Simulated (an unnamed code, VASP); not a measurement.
# Cross-check of SiPb between VASP and the unnamed code

Aim: how closely do two programs agree when they are given the same cell, functional and k mesh? The cell is generated by rule, not measured, and may not be a known phase. The cell is taken from a series of runs on this material, whose earlier steps may have relaxed, scaled, displaced or heated it; both programs get it as it stands.

Calculated with the unnamed code; plane waves, with VASP 6.6.1 beside it; PBEsol.

The structure was built from a prototype and need not be the compound's stable phase.

### Step 1. The starting structure

It takes space group P6_3/mmc (No. 194, hexagonal). The conventional cell has a = 4.851 Å, b = 4.851 Å, c = 5.684 Å, α = 90.00°, β = 90.00°, γ = 120.00°. Nearest to Pb lie 5 Si at 2.80 to 2.84 Å. Nearest to Si lie 5 Pb at 2.80 to 2.84 Å. Farther neighbours are not listed.

### Step 2. VASP: relaxation of cell and atoms, PBEsol

The relaxed volume is the usual yardstick between codes: in a stiff, nearly cubic crystal its relative difference is about their pressure difference at one cell divided by the bulk modulus.

Lines of VASP's logs that name or quote its potential files are left out.

Input file INCAR:

```
SYSTEM = SiPb
PREC = Accurate
ENCUT = 500
EDIFF = 1E-07
NELM = 120
ISMEAR = 0
SIGMA = 0.1
LREAL = .FALSE.
ALGO = Normal
GGA = PS
NBANDS = 24
LORBIT = 11
LWAVE = .FALSE.
LCHARG = .FALSE.
ISIF = 3
IBRION = 2
NSW = 80
EDIFFG = -0.005
LASPH = .TRUE.
GGA_COMPAT = .FALSE.
NELMIN = 4
KPAR = 2
```

Input file POSCAR:

```
SiPb
1.0
    4.8506680000      0.0000030000      0.0000000000
   -2.4253370000      4.2008000000      0.0000000000
    0.0000000000      0.0000000000      5.6836860000
Pb Si
2 2
Direct
    0.3333332142      0.6666666666      0.2500000000
    0.6666665476      0.3333333332      0.7500000000
    0.6666665476      0.3333333332      0.2500000000
    0.3333332142      0.6666666666      0.7500000000
```

Input file KPOINTS:

```
Automatic mesh
0
Gamma
12 12 8
0 0 0
```

Potentials, in the order of the species: Pb_d and Si (PBE family, release 64).

Run with:

```console
mpirun -np 2 vasp_std
```

Numbers of over 12 decimals in the logs are rounded to 6 here.

Log:

```text
[banner, memory and clock lines left out]
running    2 mpi-ranks, on    1 nodes
 distrk:  each k-point on    1 cores,    2 groups
 distr:  one band on    1 cores,    1 groups

 POSCAR found type information on POSCAR PbSi
 POSCAR found :  2 types and       4 ions
|                                                                             |
|               ----> ADVICE to this user running VASP <----                  |
|                                                                             |
|     You enforced a specific xc type in the INCAR file but a different       |
|     [... a line on the potential file left out ...]
|     I HOPE YOU KNOW WHAT YOU ARE DOING!                                     |
|                                                                             |

 LDA part: xc-table for (Slater+PW92), standard interpolation
 POSCAR, INCAR and KPOINTS ok, starting setup
 FFT: planning ... GRIDC
 FFT: planning ... GRID_SOFT
 FFT: planning ... GRID
 WAVECAR not read
 entering main loop
       N       E                     dE             d eps       ncg     rms          rms(c)
DAV:   1     0.332695938037E+03    0.33270E+03   -0.16458E+04  4568   0.149E+03
DAV:   2     0.932411935854E+01   -0.32337E+03   -0.31627E+03  4624   0.393E+02
DAV:   3    -0.163381699209E+02   -0.25662E+02   -0.25361E+02  6024   0.133E+02
DAV:   4    -0.171598246685E+02   -0.82165E+00   -0.82107E+00  5376   0.291E+01
DAV:   5    -0.172006149772E+02   -0.40790E-01   -0.40789E-01  6720   0.592E+00    0.314E+00
DAV:   6    -0.170473594178E+02    0.15326E+00   -0.24481E-01  6136   0.513E+00    0.175E+00
DAV:   7    -0.170093432041E+02    0.38016E-01   -0.12529E-01  6368   0.294E+00    0.453E-01
DAV:   8    -0.170066991860E+02    0.26440E-02   -0.18457E-02  6144   0.145E+00    0.661E-02
DAV:   9    -0.170067538902E+02   -0.54704E-04   -0.16147E-03  6424   0.469E-01    0.478E-02
DAV:  10    -0.170068899809E+02   -0.13609E-03   -0.19694E-04  5912   0.791E-02    0.102E-02
DAV:  11    -0.170068990990E+02   -0.91182E-05   -0.51953E-05  6232   0.770E-02    0.516E-03
DAV:  12    -0.170069007009E+02   -0.16018E-05   -0.34784E-06  5224   0.120E-02    0.238E-03
DAV:  13    -0.170069010638E+02   -0.36293E-06   -0.89510E-07  6608   0.101E-02    0.534E-04
DAV:  14    -0.170069010500E+02    0.13806E-07   -0.57336E-08  3448   0.188E-03
   1 F= -.17006901E+02 E0= -.17000876E+02  d E =-.170069E+02
[...]
2 F= -.17033086E+02 E0= -.17027326E+02  d E =-.261848E-01
[...]
3 F= -.17033803E+02 E0= -.17028172E+02  d E =-.269018E-01
[...]
4 F= -.17033801E+02 E0= -.17028183E+02  d E =-.269003E-01
[...]
5 F= -.17034112E+02 E0= -.17028517E+02  d E =-.310169E-03
[...]
6 F= -.17034141E+02 E0= -.17028541E+02  d E =-.339659E-03
[...]
7 F= -.17034141E+02 E0= -.17028541E+02  d E =-.339531E-03
 curvature:  -0.41 expect dE=-0.713E-05 dE for cont linesearch -0.118E-06
 ZBRENT: accuracy reached
 trial: gam=-0.02999 g(F)=  0.441E-40 g(S)=  0.174E-04 ort = 0.158E-04 (trialstep = 0.992E+00)
 search vector abs. value=  0.172E-04
 bond charge predicted
       N       E                     dE             d eps       ncg     rms          rms(c)
DAV:   1    -0.170342119397E+02   -0.71027E-04   -0.22851E-03  5280   0.356E-01    0.329E-02
DAV:   2    -0.170341714822E+02    0.40458E-04   -0.89221E-05  6272   0.106E-01    0.201E-02
DAV:   3    -0.170341502713E+02    0.21211E-04   -0.46796E-05  6224   0.755E-02    0.250E-03
DAV:   4    -0.170341507180E+02   -0.44661E-06   -0.69751E-06  5296   0.277E-02    0.110E-03
DAV:   5    -0.170341506682E+02    0.49771E-07   -0.13581E-07  3704   0.434E-03
   8 F= -.17034151E+02 E0= -.17028541E+02  d E =-.977617E-05
 trial-energy change:   -0.000010  1 .order   -0.000010   -0.000017   -0.000004
 step:   1.4505(harm=  1.2874)  dis= 0.00000  next Energy=   -17.034152 (dE=-0.106E-04)
 reached required accuracy - stopping structural energy minimisation
```

Hardware: 2 MPI ranks of Intel Xeon Platinum 8259CL at 2.50GHz (Skylake/Cascade Lake), shared host.

Parts of OUTCAR (step 2):

```text
ion  position               nearest neighbor table
   1  0.333  0.667  0.250-   3 2.80   3 2.80   3 2.80   4 2.84   4 2.84   2 3.99   2 3.99   2 3.99
                             2 3.99   2 3.99   2 3.99
   2  0.667  0.333  0.750-   4 2.80   4 2.80   4 2.80   3 2.84   3 2.84   1 3.99   1 3.99   1 3.99
                             1 3.99   1 3.99   1 3.99
   3  0.667  0.333  0.250-   1 2.80   1 2.80   1 2.80   2 2.84   2 2.84
   4  0.333  0.667  0.750-   2 2.80   2 2.80   2 2.80   1 2.84   1 2.84

  LATTYP: Found a hexagonal cell.
 ALAT       =     4.8506680000
 C/A-ratio  =     1.1717326356

 Subroutine GETGRP returns: Found 24 space group operations
 (whereof 12 operations were pure point group operations)

The static configuration has the point symmetry D_3d.
 The point group associated with its full space group is D_6h.

 Found     95 irreducible k-points:

   k-points           NKPTS =     95   k-points in BZ     NKDIM =     95   number of bands    NBANDS=     24

   dimension x,y,z NGX =    36 NGY =   36 NGZ =   42
   dimension x,y,z NGXF=    72 NGYF=   72 NGZF=   84

   ENCUT  =  500.0 eV  36.75 Ry    6.06 a.u.   8.84  8.84 10.36*2*pi/ulx,y,z

   NELECT =      36.0000    total number of electrons

 k-points in reciprocal lattice and weights: Automatic mesh
   0.00000000  0.00000000  0.00000000       0.001
   0.08333333  0.00000000  0.00000000       0.005
   0.16666667  0.00000000  0.00000000       0.005
   0.25000000 -0.00000000  0.00000000       0.005
   0.33333333  0.00000000  0.00000000       0.005
   0.41666667  0.00000000  0.00000000       0.005
   0.50000000 -0.00000000  0.00000000       0.003
   0.08333333  0.08333333  0.00000000       0.005
   0.16666667  0.08333333  0.00000000       0.010
[...]
0.33333333  0.25000000  0.50000000       0.010
   0.33333333  0.33333333  0.50000000       0.002

 average (electrostatic) potential at core
       1 -91.7840       2 -91.7840       3 -84.2516       4 -84.2516

 E-fermi :   5.0480

 k-point     1 :       0.0000    0.0000    0.0000
  band No.  band energies     occupation
    ...
     13       0.2958      2.00000
     14       0.5157      2.00000
     15       2.9395      2.00000
     16       2.9395      2.00000
     17       3.9808      2.00000
     18       5.2725      0.00150
     19       5.4088      0.00000
     20       5.4088      0.00000
     21       6.7270      0.00000
     22       6.7270      0.00000
    ...

 k-point     2 :       0.0833    0.0000    0.0000
  band No.  band energies     occupation
    ...
     13      -0.0179      2.00000
     14       0.5673      2.00000
     15       2.8366      2.00000
     16       3.2075      2.00000
     17       3.4605      2.00000
     18       5.1477      0.15849
     19       5.3219      0.00011
     20       5.8576      0.00000
     21       6.6789      0.00000
     22       6.9314      0.00000
    ...

 k-point     3 :       0.1667    0.0000    0.0000
  band No.  band energies     occupation
    ...
     14       0.7193      2.00000
     15       2.5756      2.00000
     16       2.5917      2.00000
     17       3.6669      2.00000
     18       4.8081      1.99931
     19       5.1058      0.41386
     20       6.4098      0.00000
     21       6.8288      0.00000
     22       7.4855      0.00000
     23       9.6623      0.00000
    ...

  Total        0.0016038      0.0016038     -0.0088667     -0.0000000      0.0000000      0.0000000
  in kB        0.0223649      0.0223649     -0.1236444     -0.0000000      0.0000000      0.0000000
  external PRESSURE =      -0.0263049 kB  Pullay stress =       0.0000000 kB

  energy-cutoff  :      500.00
  volume of cell :      114.89
      direct lattice vectors                 reciprocal lattice vectors
     4.783288466  0.000002965  0.000000000     0.209061120  0.120701692 -0.000000000
    -2.391647186  4.142447638 -0.000000000    -0.000000150  0.241403086 -0.000000000
     0.000000000  0.000000000  5.798496022    -0.000000000  0.000000000  0.172458513

 POSITION                                       TOTAL-FORCE (eV/Angst)
 -----------------------------------------------------------------------------------
     -0.00000      2.76163      1.44962        -0.000000      0.000000      0.000000
      2.39164      1.38082      4.34887         0.000000     -0.000000     -0.000000
      2.39164      1.38082      1.44962         0.000000     -0.000000      0.000000
     -0.00000      2.76163      4.34887        -0.000000      0.000000     -0.000000
 -----------------------------------------------------------------------------------
    total drift:                                0.000916     -0.000004      0.000000

  FREE ENERGIE OF THE ION-ELECTRON SYSTEM (eV)
  ---------------------------------------------------
  free  energy   TOTEN  =       -17.0341506682 eV

  energy  without entropy=      -17.0229303711  energy(sigma->0) =      -17.02854052

 reached required accuracy - stopping structural energy minimisation

 total charge
# of ion       s       p       d       tot
------------------------------------------
    1        1.301   0.931   9.821  12.052
    2        1.301   0.931   9.821  12.052
    3        0.850   0.734   0.000   1.584
    4        0.850   0.734   0.000   1.584
--------------------------------------------------
tot          4.301   3.330  19.641  27.272

[... 3 further parts left out ...]
```

CONTCAR:

```
SiPb
   1.00000000000000
     4.7832884661576607    0.0000029647538905    0.0000000000000000
    -2.3916471858412489    4.1424476384912889   -0.0000000000000000
     0.0000000000000000    0.0000000000000000    5.7984960220324488
  Pb              Si
     2     2
Direct
     0.3333332142000032    0.6666666666000012    0.2500000000000000
     0.6666665476000020    0.3333333332000024    0.7500000000000000
     0.6666665476000020    0.3333333332000024    0.2500000000000000
     0.3333332142000032    0.6666666666000012    0.7500000000000000
```

### Step 3. The unnamed code: relaxation of cell and atoms, PBEsol

The unnamed code runs on its default PAW (the set named soft_2) files.

The same cell, functional, mesh and smearing now go to the unnamed code, which takes its cutoff from its data sets.

Input file input.yaml:

```yaml
crystal:
  lattice:
    - [4.8506678466, 3.2247e-06, 0.0]
    - [-2.425336716, 4.2007999681, 0.0]
    - [0.0, 0.0, 5.6836864211]
  atoms:
    - { symbol: Pb, position: [0.3333333333, 0.6666666667, 0.25] }
    - { symbol: Pb, position: [0.6666666667, 0.3333333333, 0.75] }
    - { symbol: Si, position: [0.6666666667, 0.3333333333, 0.25] }
    - { symbol: Si, position: [0.3333333333, 0.6666666667, 0.75] }
kpoints:
  mp_grid: { grid: [12, 12, 8] }
hamiltonian:
  xc: pbesol
scf:
  occupations: { method: gaussian, width: 0.1 }
output:
  forces: true
  stress: true
  eigenvalues: true
relax:
  adjacent_minimum: "off"
  f_tol: 0.005
  max_steps: 80
  cell: { stress_tol: 0.05 }
```

Run with:

```console
dft run input.yaml --threads 4 --pin off --max-ram 7168MiB --backend cpu --events-out ev --progress --plain --runs-dir out
```

Log:

```text
Engine: dft, x86_64-unknown-linux-gnu
Pseudopotentials: kind: paw
Pseudopotential: Pb, paw, valence charge 14, recommended cutoff 420 eV (normal), Pb.paw
Pseudopotential: Si, paw, valence charge 4, recommended cutoff 420 eV (normal), Si.paw
Functional definition: PBEsol
  exchange = pbesol_x
  correlation = pbesol_c
Crystal: 4 atoms, lattice volume = 115.815 Å³
Basis set: ecut = 420 eV, 2257 PW (Γ), exchange–correlation on 72×72×80 points (8 copies of the dense FFT grid, shifted against one another)
Bands: 22, of which v1, the nominal top of the filled ones, is band 18 counted from 1 (17 counted from 0)
Symmetry: 24 space group operations
Space group: P63/mmc (ITA 194), of the structure as read, at distance tolerance 4.9e-5 Å
k-points: 95 of 1152
Non-local potential: Pb, projectors of the file, l = 0: 2, l = 1: 2, l = 2: 2, l = 3: 2
Non-local potential: Si, projectors of the file, l = 0: 2, l = 1: 2, l = 2: 2
PAW form: soft (Blöchl's): semilocal exchange-correlation on the pseudo side does not see the compensation charge
PAW frozen core: Pb, regenerated for the run's functional, and the local potential with it (the file was generated under x = pbe(κ = 0.804, μ = 0.219515), c = pbe(β = 0.066725))
PAW frozen core: Si, regenerated for the run's functional, and the local potential with it (the file was generated under x = pbe(κ = 0.804, μ = 0.219515), c = pbe(β = 0.066725))
PAW one-centre angular grid: Pb, 590 points (default); XC on 64 Gauss nodes
PAW one-centre angular grid: Si, 110 points (default); XC on 64 Gauss nodes
Initial density: superposition of atomic densities (neutral atoms: chi_scale 0, normalization atom), corrected by the library's trained network
Initial wavefunctions: pseudopotential atomic-orbital guess
Functional: x = pbesol(κ = 0.804, μ = 0.123457), c = pbesol(β = 0.046)
SCF iter   1: F=—  HF=-24750.385568 eV  |F-HF|=—  |Δ(HF+E_count)|=         —  Δρ=2.07e-3  dr2=7.47e-3  ethr=1.77e-3  ⟨swp⟩=6.8  Hψ=11044  notcnv=0
preconditioner: auto → LDOS  [metal: Δε(μ)=0.023 eV  Ē_g=13.495 eV  σ=0.100 eV  W_gap=0.13  n_scr=22 (ndim 8)  ℏωp=20.7 eV  f_vac=0.049  D(μ)=2.44/eV (n_scr^D=20)  β→1.0]
SCF iter   2: F=—  HF=-24750.383248 eV  |F-HF|=—  |Δ(HF+E_count)|=   2.32e-3  Δρ=5.50e-4  dr2=3.51e-4  ethr=2.07e-5  ⟨swp⟩=2.5  Hψ=4543  notcnv=0
SCF iter   3: F=—  HF=-24750.383290 eV  |F-HF|=—  |Δ(HF+E_count)|=   4.20e-5  Δρ=2.73e-4  dr2=7.24e-5  ethr=9.76e-7  ⟨swp⟩=2.0  Hψ=3790  notcnv=0
SCF iter   4: F=—  HF=-24750.383251 eV  |F-HF|=—  |Δ(HF+E_count)|=   3.81e-5  Δρ=4.18e-5  dr2=1.56e-6  ethr=2.01e-7  ⟨swp⟩=2.0  Hψ=3566  notcnv=0
iter 5 did not close the SCF: its close was put off for the readings that it lacked (scf_convergence_deferred on its scf_iter line)
SCF iter   5: F=-24750.383251 eV  HF=-24750.383251 eV  |F-HF|=1.87e-8  |Δ(HF+E_count)|=   2.35e-8  Δρ=5.56e-6  dr2=2.40e-8  ethr=4.35e-9  ⟨swp⟩=2.0  Hψ=3804  notcnv=0
SCF iter   6: F=-24750.383251 eV  HF=-24750.383251 eV  |F-HF|=1.56e-10  |Δ(HF+E_count)|=   2.53e-8  Δρ=5.55e-7  dr2=3.58e-10  ethr=6.66e-11  ⟨swp⟩=4.1  Hψ=9071  notcnv=0
SCF 1 converged in 6 iterations: F = -24750.383251 eV  dr2 = 3.58e-10
  greatest PAW one-centre occupation: 0.978 electrons in one spin orbital (limit 2), on the Pb atom at site 1 (counted from 0), in its partial waves of l = 2
relax step   1: F+E_penalty+E_count = -24750.38325150 eV  Δ(F+E_penalty+E_count) = +0.000e0 eV  max|allowed force component| = 3.099e-16 eV/Å  Δτ_max = 0.0000 Å  P = -0.073 GPa  Ω = 115.815 Å³  (6 SCF iters, dr2 threshold 1.00e-7 eV, accepted)
[...]
relax step   2: F+E_penalty+E_count = -24750.40995315 eV  Δ(F+E_penalty+E_count) = -2.670e-2 eV  max|allowed force component| = 6.245e-17 eV/Å  Δτ_max = 0.0000 Å  P = -0.129 GPa  Ω = 115.247 Å³  energy of the carried Pulay correction = +6.408e-5 eV  (5 SCF iters, dr2 threshold 4.00e-7 eV, accepted)
[...]
relax step   3: F+E_penalty+E_count = -24750.41030365 eV  Δ(F+E_penalty+E_count) = -3.505e-4 eV  max|allowed force component| = 1.573e-16 eV/Å  Δτ_max = 0.0000 Å  P = +0.033 GPa  Ω = 114.876 Å³  energy of the carried Pulay correction = +1.051e-4 eV  (4 SCF iters, dr2 threshold 2.58e-7 eV, accepted)
[...]
relax step   4: F+E_penalty+E_count = -24750.41023793 eV  Δ(F+E_penalty+E_count) = +6.573e-5 eV  max|allowed force component| = 1.758e-16 eV/Å  Δτ_max = 0.0000 Å  P = +0.033 GPa  Ω = 114.876 Å³  stress off target by 4.31e-2 GPa  SCF on the basis re-selected at this cell (its energy is not comparable with the rows above)  (4 SCF iters)
basis re-selected at this cell: Δ(F+E_penalty+E_count) = +6.573e-5 eV, ΔP = -0.001 GPa vs the last step (what re-selecting the basis moved, of the pressure what is left beyond the Pulay correction that the steps carried, after the strain that the cell walked since its last selection, with what the two solves' SCF thresholds leave and, on support functions, any second-order correction that the steps lacked; it is no measure of the basis error at this ecutwfc). The dense FFT grid was sized anew with the basis: this SCF ran on 32×32×40 points, the steps before it on 36×36×40, so part of this shift can come from that change (see relax.cell in the input reference). [rest of the remark cut]
SCF converged after 4 iterations
Free energy (F): -24750.410238 eV
Harris-Foulkes:  -24750.410238 eV  (|F-HF|=1.46e-11)
Internal energy: -24750.399032 eV  (E = F + TS)
E sigma→0 (E₀):  -24750.404635 eV
Entropy (-TS):   -0.011206 eV (-2.802 meV/atom)
Fermi energy:    7.121297 eV
--- Per-component energies (eV) ---
  E_band       = -150.890448
  E_kinetic    = 657.886610
  E_local      = -2713.293567  (includes V_loc(G=0)·N_el)
  E_nonlocal   = 756.478234
  E_hartree    = 1093.785878
  E_xc         = -544.292629
  E_vxc        = -355.405482  (∫ρ·V_xc dr)
  E_paw        = -21513.734426  (= ΣΔE_a)
  E_vpaw       = -684.127922  (= ΣTr[D̂ρ^β])
  E_aug_tail   = 0.000105  (compensation charges beyond the density's cutoff)
  E_ewald      = -2487.416592
  E_core_change = 0.187355  (= ΣΔE_core)
  E_smearing   = -0.011206  (= −TS)
  E_closure    = 0.000000  (closes the sum)
  Σ components = -24750.410238   (vs F -24750.410238, Δ=0.00e0)
--- Forces (eV/Å), atoms counted from 1 ---
  atom   1  Pb    -0.00000000     0.00000000     0.00000000
  atom   2  Pb     0.00000000    -0.00000000     0.00000000
  atom   3  Si     0.00000000    -0.00000000     0.00000000
  atom   4  Si    -0.00000000     0.00000000     0.00000000
  max |Σ_I F_I| component: 4.63e-17 eV/Å
--- Stress (GPa, compression-positive) ---
        0.043122      -0.000000      -0.000000
        0.000000       0.043122      -0.000000
       -0.000000      -0.000000       0.011789
  P = ⅓ Tr σ = 0.0327 GPa (0.327 kbar)
--- Band table (eV; the first three rows and the last of 95) ---
  k-point 0: bands = [... 14 lower, 5.0131, 5.0131, 6.0607, 7.3454, 7.4803, 7.4803, 8.8011, 8.8011]
  k-point 1: bands = [... 14 lower, 5.0800, 5.0800, 5.4614, 7.3392, 7.3392, 8.0815, 8.8463, 8.8463]
  k-point 2: bands = [... 14 lower, 4.6188, 5.2773, 5.2773, 6.9687, 6.9687, 9.0090, 9.0090, 9.2439]
  k-point 94: bands = [... 14 lower, 3.9707, 3.9707, 8.5194, 8.5194, 9.1982, 9.1982, 9.9896, 9.9896]
--- Relaxed structure (3 steps of the walk, 3 accepted, 1 SCFs on fresh bases) ---
  F+E_penalty+E_count = -24750.41023793 eV   max|allowed force component| = 1.758e-16 eV/Å   (the final SCF, on the basis selected at the relaxed cell)
  cell:  # Å, volume = 114.8764 Å³
    - [4.782884, 3.1796531755722363e-6, 0.0]
    - [-2.391445, 4.142097, 0.0]
    - [0.0, 0.0, 5.798568]
  atoms:
    - { symbol: Pb, position: [0.333333, 0.666667, 0.25] }
    - { symbol: Pb, position: [0.666667, 0.333333, 0.75] }
    - { symbol: Si, position: [0.666667, 0.333333, 0.25] }
    - { symbol: Si, position: [0.333333, 0.666667, 0.75] }
```

It took 7 s on 4 threads of Intel Xeon 6975P-C (Granite Rapids), shared host; peak memory 0.65 GiB.

In the SCF lines HF is the Harris–Foulkes energy and dr2 the Hartree energy of the density residual, in eV; the loop may stop once dr2 is under the threshold and the program's other checks hold. Hψ counts applications of the Hamiltonian.

### Step 4. Differences

Known differences besides the potentials themselves: the cutoff is 420 eV in the unnamed code and 500 eV in VASP; the unnamed code makes its cores anew for this functional, VASP keeps those of its PBE data sets; the unnamed code adds a Pulay correction to the stress that steers its cell, VASP none. Total energies have different zeros and are not compared.

The two programs side by side:

| quantity | unnamed code | VASP | difference |
| --- | --- | --- | --- |
| volume (Å³) | 114.88 | 114.89 | -0.02 % |
| edge a after relaxation, in the typed setting (Å) | 4.783 | 4.783 | -0.01 % |
| edge c after relaxation, in the typed setting (Å) | 5.799 | 5.798 | +0.00 % |

### Step 5. What came out

- difference in volume (relaxation of cell and atoms, PBEsol): -0.016 %

In words: The difference in volume is -0.016 % (relaxation of cell and atoms, PBEsol), within the 1.2 % picked in this series as the mark of a large difference, as far as the stopping tolerances let one tell. How closely two codes agree says nothing of how well the functional describes the real material.

[Lines on the potential files, build, host, timing and source positions are cut from VASP's logs without a mark.]

[Logs are printed without paths, hosts, clocks, repeated set-up lines and the standing remarks that a program may print on its own settings, such as how far it seeks lower states.]

[Hosts, paths, dates, database ids (printed as entryN), source tags and the programs' standing remarks are cut or masked in the printed files.]

[VASP runs that did not converge can be left out without a line of their own.]
